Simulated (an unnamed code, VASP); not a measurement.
# WSe2: VASP beside the unnamed code, part 2 of 2

One calculation is typed for both programs; each brings its own data sets. How far apart do they land? The structure shown is the start of the unnamed-code relaxation below; VASP solves that cell, so the two are compared at the walk's first step.

VASP 6.6.1 and the unnamed code.

So far. Step 3 (VASP: single point, PBEsol with D3(BJ), start cell …): The run ends at a pressure of -0.71 GPa, with forces up to 0.17 eV/Å.

## (6) VASP: single point, PBEsol with D3(BJ), start cell, pair 2

Level of this step: PBEsol with D3(BJ), no spin polarisation; plane waves and PAW (W, Se) (VASP).

The same cell, functional, mesh and smearing now go to VASP, with its own data sets.

Contents of INCAR:

```
SYSTEM = WSe2
PREC = Accurate
ENCUT = 520
EDIFF = 1E-06
NELM = 120
ISMEAR = 0
SIGMA = 0.02
LREAL = .FALSE.
ALGO = Normal
GGA = PS
IVDW = 12
NBANDS = 24
LASPH = .TRUE.
LORBIT = 11
LWAVE = .FALSE.
LCHARG = .FALSE.
ISIF = 2
LDIPOL = .TRUE.
IDIPOL = 3
DIPOL = 0.5 0.5 0.297
LVHAR = .TRUE.
GGA_COMPAT = .FALSE.
EFERMI = MIDGAP
NELMDL = -8
KPAR = 2
```

Contents of POSCAR:

```
WSe2
1.0
    3.2899980000      0.0000000000      0.0000000000
   -1.6449990000      2.8492220000      0.0000000000
    0.0000000000      0.0000000000     43.4400350000
W Se
2 4
Direct
    0.3333335089      0.6666666668      0.2226057829
    0.6666668423      0.3333333334      0.3717767953
    0.6666668423      0.3333333334      0.1841617071
    0.6666668423      0.3333333334      0.2610492602
    0.3333335089      0.6666666668      0.3333333180
    0.3333335089      0.6666666668      0.4102208711
```

Contents of KPOINTS:

```
Automatic mesh
0
Gamma
9 9 1
0 0 0
```

Potentials, in the order of the species: W and Se (PBE family, release 64).

Launch:

```console
$ mpirun -np 2 vasp_std
```

Numbers of over 12 decimals in the logs are rounded to 6 here.

Output:

```text
[banner, memory and clock lines left out]
running    2 mpi-ranks, on    1 nodes
[...]
[... a notice as in an earlier step ...]

 LDA part: xc-table for (Slater+PW92), standard interpolation
 POSCAR, INCAR and KPOINTS ok, starting setup
[...]
entering main loop
       N       E                     dE             d eps       ncg     rms          rms(c)
DAV:   1     0.282791253038E+03    0.28279E+03   -0.12101E+04   576   0.111E+03
DAV:   2    -0.921170940997E+01   -0.29200E+03   -0.28127E+03   888   0.210E+02
DAV:   3    -0.476745992680E+02   -0.38463E+02   -0.38252E+02   752   0.874E+01
DAV:   4    -0.486935752141E+02   -0.10190E+01   -0.10124E+01   808   0.177E+01
[...]
DAV:  25    -0.466330164920E+02   -0.21715E-05   -0.42076E-08   416   0.745E-04    0.472E-04
DAV:  26    -0.466330182422E+02   -0.17502E-05   -0.54004E-08   392   0.771E-04    0.289E-04
DAV:  27    -0.466330187035E+02   -0.46135E-06   -0.12484E-08   312   0.465E-04
   1 F= -.48779940E+02 E0= -.48779940E+02  d E =0.000000E+00
```

From OUTCAR (step 6):

```text
 Edisp (eV)   -2.14692

  Total      -3.58533    -3.58533    -1.98029    -0.00000    -0.00000    -0.00000
  in kB     -14.10677   -14.10678    -7.79161    -0.00000    -0.00000    -0.00000
  external pressure =      -12.00 kB  Pullay stress =        0.00 kB

 POSITION                                       TOTAL-FORCE (eV/Angst)
 -----------------------------------------------------------------------------------
      0.00000      1.89948      9.67000         0.000000     -0.000000      0.039477
      1.64500      0.94974     16.15000         0.000000      0.000000     -0.039477
      1.64500      0.94974      7.99999         0.000000      0.000000      0.191107
      1.64500      0.94974     11.33999        -0.000000      0.000000     -0.053857
      0.00000      1.89948     14.48001        -0.000000      0.000000      0.053857
      0.00000      1.89948     17.82001        -0.000000     -0.000000     -0.191107
 -----------------------------------------------------------------------------------
    total drift:                               -0.000816     -0.000001     -0.000086

  FREE ENERGIE OF THE ION-ELECTRON SYSTEM (eV)
  ---------------------------------------------------
  free  energy   TOTEN  =       -48.7799396639 eV

  energy  without entropy=      -48.7799396639  energy(sigma->0) =      -48.77993966

[... 3 further parts left out ...]
[key lines of the parts left out:]
E-fermi :  -1.3205
```

The run ends at a pressure of -1.20 GPa, with forces up to 0.19 eV/Å.

## (7) Comparison

What differs besides the data sets and the points named for the pairs above, as far as they apply: the data sets hold 92 valence electrons in the unnamed code (on its PAW soft_1 files) and 36 in VASP. Total energies have different zeros and are not compared.

Forces (eV/Å; atoms numbered as in POSCAR):

```
atom       unnamed x, y, z          VASP x, y, z
  W1   0.000, 0.000, 0.040   0.000, 0.000, 0.039
  W2  0.000, 0.000, -0.040  0.000, 0.000, -0.039
 Se3   0.000, 0.000, 0.170   0.000, 0.000, 0.191
 Se4  0.000, 0.000, -0.034  0.000, 0.000, -0.054
 Se5   0.000, 0.000, 0.034   0.000, 0.000, 0.054
 Se6  0.000, 0.000, -0.170  0.000, 0.000, -0.191
```

The forces differ by 9.5 meV/Å r.m.s., which is 14.1 % of the r.m.s. force of 0.067 eV/Å (both taken over all components). Where the cell holds vacuum, a pressure given here is an average over it and none of the material.

## (8) the unnamed code: relaxation, PBEsol with D3(BJ)

The two programs are compared at the cell with which this relaxation starts, whose forces are those of its first step. This pair takes another cell of the material, with 9 atoms against 6 for the pair before.

The structure compared here is the start of the unnamed-code relaxation; VASP solves that cell, so the two are compared at the walk's first step.

Contents of input.yaml:

```yaml
crystal:
  lattice:
    - [3.29, 0.0, 0.0]
    - [-1.645, 2.84922, 0.0]
    - [0.0, 0.0, 32.3]
  atoms:
    - { symbol: W, position: [0.333333, 0.666667, 0.299381] }
    - { symbol: Se, position: [0.666667, 0.333333, 0.247678] }
    - { symbol: Se, position: [0.666667, 0.333333, 0.351084] }
    - { symbol: W, position: [0.666667, 0.333333, 0.5] }
    - { symbol: Se, position: [0.333333, 0.666667, 0.448297] }
    - { symbol: Se, position: [0.333333, 0.666667, 0.551703] }
    - { symbol: W, position: [0.333333, 0.666667, 0.700619] }
    - { symbol: Se, position: [0.666667, 0.333333, 0.648916] }
    - { symbol: Se, position: [0.666667, 0.333333, 0.752322] }
  periodic: [true, true, false]
kpoints:
  mp_grid: { grid: [9, 9, 1] }
hamiltonian:
  xc: pbesol
  dispersion: d3bj
  pseudopotentials: { kind: paw, paw: { folder: soft_1 }, xc_functional: pbe }
scf:
  occupations: { method: gaussian, width: 0.02 }
output:
  forces: true
  stress: true
  eigenvalues: true
relax:
  adjacent_minimum: "off"
  f_tol: 0.004
  max_steps: 80
  cell: { stress_2d_tol: 0.01 }
```

Launch:

```console
$ dft run input.yaml --threads 8 --pin off --max-ram 20480MiB --backend cpu --events-out ev --progress --plain --runs-dir out
```

Output:

```text
[...]
SCF iter   2: F=—  HF=-63326.951462 eV  |F-HF|=—  |Δ(HF+E_count)|=   1.66e-5  Δρ=1.71e-5  dr2=2.62e-7  ethr=6.56e-10  ⟨swp⟩=4.8  Hψ=2707  notcnv=0
[...]
SCF iter  10: F=-63326.951462 eV  HF=-63326.951462 eV  |F-HF|=9.39e-10  |Δ(HF+E_count)|=  5.02e-10  Δρ=6.47e-9  dr2=5.04e-13  ethr=1.00e-12  ⟨swp⟩=7.5  Hψ=5576  notcnv=0
[...]
- { symbol: Se, position: [0.666667, 0.333333, 0.146421] }
    - { symbol: Se, position: [0.666667, 0.333333, 0.206058] }
    - { symbol: W, position: [0.666667, 0.333333, 0.286348] }
    - { symbol: Se, position: [0.333333, 0.666667, 0.256560] }
    - { symbol: Se, position: [0.333333, 0.666667, 0.316135] }
    - { symbol: W, position: [0.333333, 0.666667, 0.396462] }
    - { symbol: Se, position: [0.666667, 0.333333, 0.366638] }
    - { symbol: Se, position: [0.666667, 0.333333, 0.426274] }
[key lines of the parts left out:]
SCF converged after 10 iterations
Free energy (F): -63326.951462 eV
Fermi energy:    -4.246325 eV
P = ½ c Tr σ = -0.0013 N/m
```

Wall time 1.8 min (8 threads of Arm Neoverse V1, shared host); peak memory 2 GiB.

## (9) VASP: single point, PBEsol with D3(BJ), start cell, pair 3

The same cell, functional, mesh and smearing now go to VASP, with its own data sets.

INCAR: that of step 6 with these lines changed.

```diff
@@ -11,3 +11,3 @@
 IVDW = 12
-NBANDS = 24
+NBANDS = 36
 LASPH = .TRUE.
@@ -19,3 +19,3 @@
 IDIPOL = 3
-DIPOL = 0.5 0.5 0.297
+DIPOL = 0.5 0.5 0.286
 LVHAR = .TRUE.
```

Contents of POSCAR:

```
WSe2
1.0
    3.2899980000      0.0000000000      0.0000000000
   -1.6449990000      2.8492220000      0.0000000000
    0.0000000000      0.0000000000     56.4000020000
W Se
3 6
Direct
    0.3333332748      0.6666665497      0.1714540010
    0.6666666081      0.3333332164      0.2863475076
    0.3333332748      0.6666665497      0.4012410141
    0.6666666081      0.3333332164      0.1418439489
    0.6666666081      0.3333332164      0.2010640532
    0.3333332748      0.6666665497      0.2567374554
    0.3333332748      0.6666665497      0.3159575597
    0.6666666081      0.3333332164      0.3716309620
    0.6666666081      0.3333332164      0.4308510662
```

KPOINTS is that of step 6.

Launch:

```console
$ mpirun -np 2 vasp_std
```

Output:

```text
[banner, memory and clock lines left out]
running    2 mpi-ranks, on    1 nodes
[...]
[... a notice as in an earlier step ...]

 LDA part: xc-table for (Slater+PW92), standard interpolation
|                                                                             |
|           W    W    AA    RRRRR   N    N  II  N    N   GGGG   !!!           |
|           W    W   A  A   R    R  NN   N  II  NN   N  G    G  !!!           |
|           W    W  A    A  R    R  N N  N  II  N N  N  G       !!!           |
|           W WW W  AAAAAA  RRRRR   N  N N  II  N  N N  G  GGG   !            |
|           WW  WW  A    A  R   R   N   NN  II  N   NN  G    G                |
|           W    W  A    A  R    R  N    N  II  N    N   GGGG   !!!           |
|                                                                             |
|     One of the lattice vectors is very long (>50 A), but AMIN is rather     |
|     large. This can spoil convergence since charge sloshing might occur     |
|     along the long lattice vector. If problems with convergence are         |
|     observed, try to decrease AMIN to a smaller value (e.g. 0.01).          |
|     Note: This warning only applies if the self-consistency cycle is        |
|     used.                                                                   |
|                                                                             |

 POSCAR, INCAR and KPOINTS ok, starting setup
[...]
entering main loop
       N       E                     dE             d eps       ncg     rms          rms(c)
DAV:   1     0.417781480861E+03    0.41778E+03   -0.18676E+04   880   0.113E+03
DAV:   2    -0.136560869168E+02   -0.43144E+03   -0.41707E+03  1336   0.223E+02
DAV:   3    -0.712820027255E+02   -0.57626E+02   -0.57159E+02  1060   0.893E+01
DAV:   4    -0.730271742022E+02   -0.17452E+01   -0.17302E+01  1136   0.183E+01
[...]
DAV:  27    -0.699690364034E+02   -0.10800E-05   -0.16690E-08   524   0.421E-04    0.468E-04
DAV:  28    -0.699690379409E+02   -0.15375E-05   -0.33425E-08   572   0.573E-04    0.220E-04
DAV:  29    -0.699690382521E+02   -0.31124E-06   -0.72754E-09   504   0.292E-04
   1 F= -.73427255E+02 E0= -.73427255E+02  d E =0.000000E+00
```

Parts of OUTCAR (step 9):

```text
 Edisp (eV)   -3.45822

  Total      -5.57021    -5.57021    -3.44904     0.00000     0.00000    -0.00000
  in kB     -16.88034   -16.88035   -10.45220     0.00000     0.00000    -0.00000
  external pressure =      -14.74 kB  Pullay stress =        0.00 kB

 POSITION                                       TOTAL-FORCE (eV/Angst)
 -----------------------------------------------------------------------------------
     -0.00000      1.89948      9.67001         0.000000      0.000000      0.041095
      1.64500      0.94974     16.15000         0.000000      0.000000      0.000000
     -0.00000      1.89948     22.62999         0.000000      0.000000     -0.041095
      1.64500      0.94974      8.00000        -0.000000     -0.000000      0.191680
      1.64500      0.94974     11.34001        -0.000000     -0.000000     -0.052244
     -0.00000      1.89948     14.47999        -0.000000      0.000000      0.079164
     -0.00000      1.89948     17.82001        -0.000000      0.000000     -0.079164
      1.64500      0.94974     20.95999        -0.000000     -0.000000      0.052244
      1.64500      0.94974     24.30000        -0.000000     -0.000000     -0.191680
 -----------------------------------------------------------------------------------
    total drift:                                0.000001      0.000737     -0.000033

  FREE ENERGIE OF THE ION-ELECTRON SYSTEM (eV)
  ---------------------------------------------------
  free  energy   TOTEN  =       -73.4272554019 eV

  energy  without entropy=      -73.4272554019  energy(sigma->0) =      -73.42725540

[... 3 further parts left out ...]
[key lines of the parts left out:]
E-fermi :  -0.8507
```

The run ends at a pressure of -1.47 GPa, with forces up to 0.19 eV/Å.

## (10) Differences

What differs besides the data sets and the points named for the pairs above, as far as they apply: the data sets hold 138 valence electrons in the unnamed code (on its PAW soft_1 files) and 54 in VASP. Total energies have different zeros and are not compared.

Forces (eV/Å; atoms numbered as in POSCAR):

```csv
atom,"unnamed code x, y, z","VASP x, y, z"
W1,"0.000, 0.000, 0.042","0.000, 0.000, 0.041"
W2,"0.000, 0.000, 0.000","0.000, 0.000, 0.000"
W3,"0.000, 0.000, -0.042","0.000, 0.000, -0.041"
Se4,"0.000, 0.000, 0.171","0.000, 0.000, 0.192"
Se5,"0.000, 0.000, -0.032","0.000, 0.000, -0.052"
Se6,"0.000, 0.000, 0.060","0.000, 0.000, 0.079"
Se7,"0.000, 0.000, -0.060","0.000, 0.000, -0.079"
Se8,"0.000, 0.000, 0.032","0.000, 0.000, 0.052"
Se9,"0.000, 0.000, -0.171","0.000, 0.000, -0.192"
```

The forces differ by 9.4 meV/Å r.m.s., which is 15.9 % of the r.m.s. force of 0.059 eV/Å (both taken over all components). Where the cell holds vacuum, a pressure given here is an average over it and none of the material.

## (11) Results

| Quantity | Value |
| --- | --- |
| r.m.s. force difference (single point, PBEsol with D3(BJ), start cell, pair 1) | 9.8 meV/Å |
| r.m.s. force difference (single point, PBEsol with D3(BJ), start cell, pair 2) | 9.5 meV/Å |
| r.m.s. force difference (single point, PBEsol with D3(BJ), start cell, pair 3) | 9.4 meV/Å |

**Reading.** The r.m.s. force difference is 9.8 meV/Å (single point, PBEsol with D3(BJ), start cell, pair 1), within the 12 meV/Å picked in this series as the mark of a large difference. The data sets hold unlike numbers of valence electrons (46 in the unnamed code and 18 in VASP, 92 in the unnamed code and 36 in VASP and 138 in the unnamed code and 54 in VASP), so part of the differences may come from the potentials. 6 further pairs of this series are not shown here. Such differences can come from data sets, numerical settings and the points named under the comparisons, not from the functional's error against experiment.

[Lines on the potential files, build, host, timing and source positions are cut from VASP's logs without a mark.]

[Logs are printed without paths, hosts, clocks, repeated set-up lines and the standing remarks that a program may print on its own settings, such as how far it seeks lower states.]

[Hosts, paths, dates, database ids (printed as entryN), source tags and the programs' standing remarks are cut or masked in the printed files.]

[VASP runs that did not converge can be left out without a line of their own.]
